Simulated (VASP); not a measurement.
Method: optB88-vdW, VASP's PBE PAW potentials (set 64) (plane waves; VASP 6.6.1).

VASP ran on this input.

**KPOINTS**
```
Automatic
0
Gamma
 7 7 7
0 0 0
```

POSCAR:
```
CdTe
4.7103560
  0.0000000000   0.7071068262   0.7071068262
  0.7071068262   0.0000000000   0.7071068262
  0.7071068262   0.7071068262   0.0000000000
Cd Te
1 1
direct
  0.0000000000   0.0000000000   0.0000000000
  0.2500000000   0.2500000000   0.2500000000
```

**INCAR**
```
! general
SYSTEM  =CdTe
PREC    =Accurate
ENCUT   =520
LREAL   =.False.
LASPH   =.True.

! electronic loop
EDIFF   =1E-7
NELM    =100
ALGO    =Normal
LMAXMIX =4

! smearing
ISMEAR  =0
SIGMA   =0.05

! functional
GGA     =BO
LUSE_VDW=.True.
AGGAC   =0.0
PARAM1  =0.1833333333
PARAM2  =0.22

! ions
ISIF    =2

! output
LWAVE   =.False.
LCHARG  =.False.
```

POTCAR, in this order: Cd Te (PBE.64 set). Program: vasp_std.

Unless said otherwise, spin-orbit coupling is left out, though it shifts the bands of the heavy elements here.

Q: What does the run give for the energy per atom (σ→0), pressure, band gap (on the k-mesh)?

A: 
```yaml
energy per atom (σ→0): 0.244 eV/atom
band gap (on the k-mesh): 0.38 eV
pressure: -1.03 GPa
```

OSZICAR:
```
...
DAV:   9     0.487523737702E+00   -0.23606E-03   -0.97426E-04   555   0.351E-01    0.707E-02
DAV:  10     0.487496844178E+00   -0.26894E-04   -0.96324E-05   560   0.117E-01    0.412E-02
DAV:  11     0.487479136752E+00   -0.17707E-04   -0.36858E-05   530   0.506E-02    0.245E-02
DAV:  12     0.487479850530E+00    0.71378E-06   -0.22477E-06   614   0.128E-02    0.119E-02
DAV:  13     0.487479997670E+00    0.14714E-06   -0.18278E-07   570   0.282E-03    0.810E-03
DAV:  14     0.487480116779E+00    0.11911E-06   -0.15373E-07   451   0.295E-03    0.181E-03
DAV:  15     0.487480111917E+00   -0.48622E-08   -0.19643E-08   290   0.125E-03
   1 F= 0.48748011E+00 E0= 0.48748011E+00  d E =-.154583E-09
```

The compound is CdTe in the zinc blende structure. This cell is one point of a volume scan, at 1.03 of the reference volume.
